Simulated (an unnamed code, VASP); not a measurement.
# AlNi (NiAl strained to the junction's net) in two plane-wave programs

Aim: how closely do two programs agree when they are given the same cell, functional and k mesh? The cell is generated by rule, not measured, and may not be a known phase. The structure shown is the end of the unnamed-code relaxation below.

Main program and level: unnamed code; plane waves, with VASP 6.6.1 beside it; PBE.

## Step 1: The structure

It takes space group P4/mmm (No. 123, tetragonal). Conventional cell: a = 2.878 Å, b = 2.878 Å, c = 2.918 Å, α = 90.00°, β = 90.00°, γ = 90.00°. Nearest to Ni lie 8 Al at 2.50 Å. Al has 8 Ni at 2.50 Å nearest. Farther neighbours are not listed.

Structure file:

```cif
data_structure
_symmetry_space_group_name_H-M 'P 1'
_symmetry_Int_Tables_number 1
_cell_length_a 2.8780
_cell_length_b 2.8780
_cell_length_c 2.9182
_cell_angle_alpha 90.000
_cell_angle_beta 90.000
_cell_angle_gamma 90.000
_cell_volume 24.17
loop_
_atom_site_label
_atom_site_type_symbol
_atom_site_fract_x
_atom_site_fract_y
_atom_site_fract_z
_atom_site_occupancy
Ni1 Ni 0.00000 0.00000 0.00000 1
Al2 Al 0.50000 0.50000 0.50000 1
```

## Step 2: unnamed code: relaxation, PBE

The unnamed code runs on its default PAW (the set named soft_2) files.

This run makes the geometry at which the two programs are then compared.

input.yaml reads:

```yaml
crystal:
  lattice:
    - [2.878, 0.0, 0.0]
    - [0.0, 2.878, 0.0]
    - [0.0, 0.0, 2.8984]
  atoms:
    - { symbol: Ni, position: [0.0, 0.0, 0.0] }
    - { symbol: Al, position: [0.5, 0.5, 0.5] }
kpoints:
  mp_grid: { grid: [12, 12, 11] }
scf:
  occupations: { method: fermi_dirac, width: 0.1 }
  max_iter: 150
hamiltonian:
  xc: pbe
relax:
  f_tol: 0.01
  max_steps: 40
  cell: { fix: [a, b, angles] }
```

Command:

```sh
$ dft run input.yaml --threads 4 --pin off --max-ram 10240MiB --backend cpu --events-out ev --progress --plain --runs-dir out
```

Numbers of over 12 decimals in the logs are rounded to 6 here.

The program printed:

```text
Engine: dft, aarch64-unknown-linux-gnu
Pseudopotentials: kind: paw
Pseudopotential: Ni, paw, valence charge 18, recommended cutoff 420 eV (normal), Ni.paw
Pseudopotential: Al, paw, valence charge 3, recommended cutoff 420 eV (normal), Al.paw
Functional definition: PBE
  parameter kappa = 0.804
  parameter beta = 0.066725
  exchange = pbe_x(kappa = kappa, mu = beta*pi^2/3)
  correlation = pbe_c(beta = beta)
Crystal: 2 atoms, lattice volume = 24.007 Å³
Basis set: ecut = 420 eV, 461 PW (Γ), exchange–correlation on 40×40×40 points (8 copies of the dense FFT grid, shifted against one another)
Bands: 15, of which v1, the nominal top of the filled ones, is band 11 counted from 1 (10 counted from 0)
Symmetry: 16 space group operations
Space group: P4/mmm (ITA 123), of the structure as read, at distance tolerance 2.9e-5 Å
k-points: 168 of 1584
Non-local potential: Ni, projectors of the file, l = 0: 3, l = 1: 2, l = 2: 3, l = 3: 1
Non-local potential: Al, projectors of the file, l = 0: 2, l = 1: 2, l = 2: 1
PAW form: soft (Blöchl's): semilocal exchange-correlation on the pseudo side does not see the compensation charge
PAW one-centre angular grid: Ni, 590 points (default); XC on 64 Gauss nodes
PAW one-centre angular grid: Al, 110 points (default); XC on 64 Gauss nodes
Initial density: superposition of atomic densities (neutral atoms: chi_scale 0, normalization atom), corrected by the library's trained network
Initial wavefunctions: pseudopotential atomic-orbital guess
Functional: x = pbe(κ = 0.804, μ = 0.219515), c = pbe(β = 0.066725)
SCF iter   1: F=—  HF=-6378.543310 eV  |F-HF|=—  |Δ(HF+E_count)|=         —  Δρ=2.58e-3  dr2=9.48e-4  ethr=1.77e-3  ⟨swp⟩=4.8  Hψ=11451  notcnv=0
preconditioner: auto → none  [metal: Δε(μ)=0.065 eV  Ē_g=9.616 eV  σ=0.100 eV  W_gap=0.16  n_scr=6 (ndim 8)  ℏωp=27.3 eV  f_vac=0.000  D(μ)=0.83/eV (n_scr^D=6)  sad-step TF]
SCF iter   2: F=—  HF=-6378.543312 eV  |F-HF|=—  |Δ(HF+E_count)|=   1.82e-6  Δρ=1.46e-3  dr2=3.72e-4  ethr=4.52e-6  ⟨swp⟩=2.5  Hψ=5100  notcnv=0
SCF iter   3: F=—  HF=-6378.543293 eV  |F-HF|=—  |Δ(HF+E_count)|=   1.87e-5  Δρ=1.17e-4  dr2=2.53e-6  ethr=1.77e-6  ⟨swp⟩=1.0  Hψ=2524  notcnv=0
SCF iter   4: F=—  HF=-6378.543365 eV  |F-HF|=—  |Δ(HF+E_count)|=   7.22e-5  Δρ=4.13e-5  dr2=1.74e-7  ethr=1.21e-8  ⟨swp⟩=2.1  Hψ=3749  notcnv=0
iter 5 did not close the SCF: its close was put off for the readings that it lacked (scf_convergence_deferred on its scf_iter line)
SCF iter   5: F=-6378.543365 eV  HF=-6378.543365 eV  |F-HF|=6.50e-9  |Δ(HF+E_count)|=   1.12e-8  Δρ=9.16e-6  dr2=5.99e-9  ethr=8.30e-10  ⟨swp⟩=2.5  Hψ=4059  notcnv=0
SCF iter   6: F=-6378.543365 eV  HF=-6378.543365 eV  |F-HF|=2.14e-10  |Δ(HF+E_count)|=  8.68e-10  Δρ=1.78e-6  dr2=2.47e-10  ethr=2.85e-11  ⟨swp⟩=1.9  Hψ=7935  notcnv=0
SCF 1 converged in 6 iterations: F = -6378.543365 eV  dr2 = 2.47e-10
  greatest PAW one-centre occupation: 1.001 electrons in one spin orbital (limit 2), on the Ni atom at site 0 (counted from 0), in its partial waves of l = 1
relax step   1: F+E_penalty+E_count = -6378.54336529 eV  Δ(F+E_penalty+E_count) = +0.000e0 eV  max|allowed force component| = 2.342e-31 eV/Å  Δτ_max = 0.0000 Å  P = +1.473 GPa  Ω = 24.007 Å³  fix = [a, b, alpha, beta, gamma]  reactions: a +1.483, b +1.483 GPa  (6 SCF iters, dr2 threshold 1.00e-7 eV, accepted)
[...]
relax step   2: F+E_penalty+E_count = -6378.54390852 eV  Δ(F+E_penalty+E_count) = -5.432e-4 eV  max|allowed force component| = 0.000e0 eV/Å  Δτ_max = 0.0000 Å  P = +0.879 GPa  Ω = 24.094 Å³  energy of the carried Pulay correction = -3.389e-5 eV  fix = [a, b, alpha, beta, gamma]  reactions: a +0.975, b +0.975 GPa  (6 SCF iters, dr2 threshold 2.00e-7 eV, accepted)
[...]
relax step   3: F+E_penalty+E_count = -6378.54404707 eV  Δ(F+E_penalty+E_count) = -1.385e-4 eV  max|allowed force component| = 1.726e-31 eV/Å  Δτ_max = 0.0000 Å  P = +0.356 GPa  Ω = 24.171 Å³  energy of the carried Pulay correction = -6.421e-5 eV  fix = [a, b, alpha, beta, gamma]  reactions: a +0.529, b +0.529 GPa  (6 SCF iters, dr2 threshold 2.00e-7 eV, accepted)
[...]
relax step   4: F+E_penalty+E_count = -6378.54410998 eV  Δ(F+E_penalty+E_count) = -6.291e-5 eV  max|allowed force component| = 3.451e-31 eV/Å  Δτ_max = 0.0000 Å  P = +0.359 GPa  Ω = 24.171 Å³  fix = [a, b, alpha, beta, gamma]  reactions: a +0.530, b +0.530 GPa  stress off target by 1.61e-2 GPa on what of the cell is left free  SCF on the basis re-selected at this cell (its energy is not comparable with the rows above)  (6 SCF iters)
basis re-selected at this cell: Δ(F+E_penalty+E_count) = -6.291e-5 eV, ΔP = +0.002 GPa vs the last step (what re-selecting the basis moved, of the pressure what is left beyond the Pulay correction that the steps carried, after the strain that the cell walked since its last selection, with what the two solves' SCF thresholds leave and, on support functions, any second-order correction that the steps lacked; it is no m [...]
SCF converged after 6 iterations
Free energy (F): -6378.544110 eV
Harris-Foulkes:  -6378.544110 eV  (|F-HF|=9.09e-13)
Internal energy: -6378.516595 eV  (E = F + TS)
E sigma→0 (E₀):  -6378.530352 eV
Entropy (-TS):   -0.027515 eV (-13.758 meV/atom)
Fermi energy:    13.810006 eV
--- Per-component energies (eV) ---
  E_band       = -339.512128
  E_kinetic    = 310.624217
  E_local      = -4461.808946  (includes V_loc(G=0)·N_el)
  E_nonlocal   = 647.724354
  E_hartree    = 1919.693549
  E_xc         = -126.103727
  E_vxc        = -140.398395  (∫ρ·V_xc dr)
  E_paw        = -2100.357803  (= ΣΔE_a)
  E_vpaw       = -535.040906  (= ΣTr[D̂ρ^β])
  E_aug_tail   = 0.000481  (compensation charges beyond the density's cutoff)
  E_ewald      = -2568.288720
  E_smearing   = -0.027515  (= −TS)
  E_closure    = -0.000000  (closes the sum)
  Σ components = -6378.544110   (vs F -6378.544110, Δ=0.00e0)
--- Forces (eV/Å), atoms counted from 1 ---
  atom   1  Ni    -0.00000000    -0.00000000     0.00000000
  atom   2  Al     0.00000000     0.00000000     0.00000000
  max |Σ_I F_I| component: 0.00e0 eV/Å
--- Stress (GPa, compression-positive) ---
        0.529828       0.000000       0.000000
        0.000000       0.529828       0.000000
        0.000000       0.000000       0.016054
  P = ⅓ Tr σ = 0.3586 GPa (3.586 kbar)
--- Relaxed structure (3 steps of the walk, 3 accepted, 1 SCFs on fresh bases) ---
  F+E_penalty+E_count = -6378.54410998 eV   max|allowed force component| = 3.451e-31 eV/Å   (the final SCF, on the basis selected at the relaxed cell)
  cell:  # Å, volume = 24.1712 Å³
    - [2.878, 0.0, 0.0]
    - [0.0, 2.878, 0.0]
    - [0.0, 0.0, 2.918208]
  atoms:
    - { symbol: Ni, position: [0.0, 0, 0.0] }
    - { symbol: Al, position: [0.5, 0.5, 0.5] }
```

Elapsed: 5.1 s, on 4 threads of Arm Neoverse V1, shared host; peak memory 0.28 GiB.

In the SCF lines HF is the Harris–Foulkes energy and dr2 the Hartree energy of the density residual, in eV; the loop may stop once dr2 is under the threshold and the program's other checks hold. Hψ counts applications of the Hamiltonian.

## Step 3: VASP: single point, PBE

The same cell, functional, mesh and smearing now go to VASP, with its own data sets.

Lines of VASP's logs that name or quote its potential files are left out.

INCAR reads:

```
SYSTEM = AlNi
PREC = Accurate
ENCUT = 600
EDIFF = 1E-06
NELM = 120
ISMEAR = -1
SIGMA = 0.1
LREAL = .FALSE.
ALGO = Normal
GGA = PE
NBANDS = 12
LASPH = .TRUE.
LORBIT = 11
LWAVE = .FALSE.
LCHARG = .FALSE.
ISIF = 2
GGA_COMPAT = .FALSE.
```

POSCAR reads:

```
AlNi
1.0
    2.8780000000      0.0000000000      0.0000000000
    0.0000000000      2.8780000000      0.0000000000
    0.0000000000      0.0000000000      2.9182083518
Ni Al
1 1
Direct
    0.0000000000      0.0000000000      0.0000000000
    0.5000000000      0.5000000000      0.5000000000
```

KPOINTS reads:

```
Automatic mesh
0
Gamma
12 12 11
0 0 0
```

Potentials, in the order of the species: Ni and Al (PBE family, release 64).

Command:

```sh
$ mpirun -np 1 vasp_std
```

The program printed:

```text
[banner, memory and clock lines left out]
running    1 mpi-ranks, on    1 nodes
 distrk:  each k-point on    1 cores,    1 groups
 distr:  one band on    1 cores,    1 groups

 POSCAR found type information on POSCAR NiAl
 POSCAR found :  2 types and       2 ions
 LDA part: xc-table for (Slater+PW92), standard interpolation
 POSCAR, INCAR and KPOINTS ok, starting setup
 FFT: planning ... GRIDC
 FFT: planning ... GRID_SOFT
 FFT: planning ... GRID
 WAVECAR not read
 entering main loop
       N       E                     dE             d eps       ncg     rms          rms(c)
DAV:   1     0.457339153949E+02    0.45734E+02   -0.62360E+03  4096   0.128E+03
DAV:   2    -0.101816696423E+02   -0.55916E+02   -0.51785E+02  4100   0.209E+02
DAV:   3    -0.119587361069E+02   -0.17771E+01   -0.17570E+01  4940   0.433E+01
DAV:   4    -0.119851248767E+02   -0.26389E-01   -0.26379E-01  4488   0.470E+00
DAV:   5    -0.119859500060E+02   -0.82513E-03   -0.82510E-03  4940   0.928E-01    0.119E+01
DAV:   6    -0.139408705460E+02   -0.19549E+01   -0.49640E+01  4500   0.111E+02    0.159E+01
DAV:   7    -0.105768237720E+02    0.33640E+01   -0.14746E+01  4540   0.664E+01    0.106E+00
DAV:   8    -0.105655143975E+02    0.11309E-01   -0.35281E-01  4928   0.689E+00    0.977E-01
DAV:   9    -0.105522735315E+02    0.13241E-01   -0.46848E-02  4864   0.314E+00    0.184E-01
DAV:  10    -0.105519127338E+02    0.36080E-03   -0.14274E-03  5032   0.540E-01    0.723E-02
DAV:  11    -0.105519113988E+02    0.13350E-05   -0.43272E-05  4784   0.585E-02    0.204E-02
DAV:  12    -0.105519099649E+02    0.14339E-05   -0.25551E-06  3756   0.256E-02    0.407E-03
DAV:  13    -0.105519094727E+02    0.49216E-06   -0.19960E-07  2368   0.422E-03
   1 F= -.10551909E+02 E0= -.10538267E+02  d E =-.272846E-01
```

OUTCAR, selected parts (step 3):

```text
ion  position               nearest neighbor table
   1  0.000  0.000  0.000-   2 2.50   2 2.50   2 2.50   2 2.50   2 2.50   2 2.50   2 2.50   2 2.50

  LATTYP: Found a simple tetragonal cell.
 ALAT       =     2.8780000000
 C/A-ratio  =     1.0139709353

 Subroutine GETGRP returns: Found 16 space group operations
 (whereof 16 operations were pure point group operations)

The static configuration has the point symmetry D_4h.

 Found    168 irreducible k-points:

   k-points           NKPTS =    168   k-points in BZ     NKDIM =    168   number of bands    NBANDS=     12

   dimension x,y,z NGX =    24 NGY =   24 NGZ =   24
   dimension x,y,z NGXF=    48 NGYF=   48 NGZF=   48

   ENCUT  =  600.0 eV  44.10 Ry    6.64 a.u.   5.75  5.75  5.83*2*pi/ulx,y,z

   NELECT =      13.0000    total number of electrons

 k-points in reciprocal lattice and weights: Automatic mesh
   0.00000000  0.00000000  0.00000000       0.001
   0.08333333  0.00000000  0.00000000       0.003
   0.16666667  0.00000000  0.00000000       0.003
   0.25000000  0.00000000  0.00000000       0.003
   0.33333333  0.00000000  0.00000000       0.003
   0.41666667  0.00000000  0.00000000       0.003
   0.50000000  0.00000000  0.00000000       0.001
   0.08333333  0.08333333  0.00000000       0.003
   0.16666667  0.08333333  0.00000000       0.005
[...]
0.50000000  0.41666667  0.45454545       0.005
   0.50000000  0.50000000  0.45454545       0.001

 average (electrostatic) potential at core
       1 -81.6242       2 -70.2498

 E-fermi :   9.8903

 k-point     1 :       0.0000    0.0000    0.0000
  band No.  band energies     occupation
    ...
      2       6.7019      2.00000
      3       6.7085      2.00000
      4       8.3500      2.00000
      5       8.3500      2.00000
      6       8.3823      2.00000
      7      15.0141      0.00000
      8      15.5037      0.00000
      9      15.5037      0.00000
     10      17.9089      0.00000
     11      18.0288      0.00000
    ...

 k-point     2 :       0.0833    0.0000    0.0000
  band No.  band energies     occupation
    ...
      2       6.6985      2.00000
      3       6.7338      2.00000
      4       8.2920      2.00000
      5       8.3285      2.00000
      6       8.3560      2.00000
      7      14.2404      0.00000
      8      15.1856      0.00000
      9      15.6709      0.00000
     10      17.9448      0.00000
     11      19.1003      0.00000
    ...

 k-point     3 :       0.1667    0.0000    0.0000
  band No.  band energies     occupation
    ...
      2       6.6282      2.00000
      3       6.8172      2.00000
      4       8.1415      2.00000
      5       8.1880      2.00000
      6       8.3724      2.00000
      7      12.3585      0.00000
      8      15.6777      0.00000
      9      16.1525      0.00000
     10      17.9763      0.00000
     11      20.4339      0.00000
    ...

  Total        0.0806481      0.0806481     -0.0004435      0.0000000      0.0000000      0.0000000
  in kB        5.3457247      5.3457247     -0.0293994      0.0000000      0.0000000      0.0000000
  external PRESSURE =       3.5540167 kB  Pullay stress =       0.0000000 kB

  energy-cutoff  :      600.00
  volume of cell :       24.17
      direct lattice vectors                 reciprocal lattice vectors
     2.878000000  0.000000000  0.000000000     0.347463516  0.000000000  0.000000000
     0.000000000  2.878000000  0.000000000     0.000000000  0.347463516  0.000000000
     0.000000000  0.000000000  2.918208352     0.000000000  0.000000000  0.342676012

 POSITION                                       TOTAL-FORCE (eV/Angst)
 -----------------------------------------------------------------------------------
      0.00000      0.00000      0.00000         0.000000      0.000000      0.000000
      1.43900      1.43900      1.45910         0.000000      0.000000      0.000000
 -----------------------------------------------------------------------------------
    total drift:                                0.000000      0.000000      0.000000

  FREE ENERGIE OF THE ION-ELECTRON SYSTEM (eV)
  ---------------------------------------------------
  free  energy   TOTEN  =       -10.5519094727 eV

  energy  without entropy=      -10.5246249091  energy(sigma->0) =      -10.53826719

 total charge
# of ion       s       p       d       tot
------------------------------------------
    1        0.471   0.507   8.468   9.446
    2        0.383   0.409   0.000   0.792
--------------------------------------------------
tot          0.854   0.916   8.468  10.238

[... 3 further parts left out ...]
```

This run has no spin polarisation, so a moment on Ni, if there is one, isn't seen. Its electron count is odd, so without a moment it is a metal by construction.

## Step 4: Differences

Known differences besides the potentials themselves: the data sets hold 21 valence electrons in the unnamed code (on its default PAW (the set named soft_2) files) and 13 in VASP; the cutoff is 420 eV in the unnamed code and 600 eV in VASP; the unnamed code's pressure holds a Pulay correction, VASP's none. Total energies have different zeros and are not compared.

The two programs side by side:

```
      quantity  unnamed  VASP  difference
pressure (GPa)    0.36  0.36        0.00
```

## Step 5: What came out

```
difference in pressure (single point, PBE) : 0.0032 GPa
```

**Reading.** The difference in pressure is 0.0032 GPa (single point, PBE), within the 1 GPa picked in this series as the mark of a large difference. The data sets hold unlike numbers of valence electrons (21 in the unnamed code and 13 in VASP), so part of the differences may come from the potentials. How closely two codes agree says nothing of how well the functional describes the real material.

[Lines on the potential files, build, host, timing and source positions are cut from VASP's logs without a mark.]

[Logs are printed without paths, hosts, clocks, repeated set-up lines and the standing remarks that a program may print on its own settings, such as how far it seeks lower states.]

[Hosts, paths, dates, database ids (printed as entryN), source tags and the programs' standing remarks are cut or masked in the printed files.]

[VASP runs that did not converge can be left out without a line of their own.]
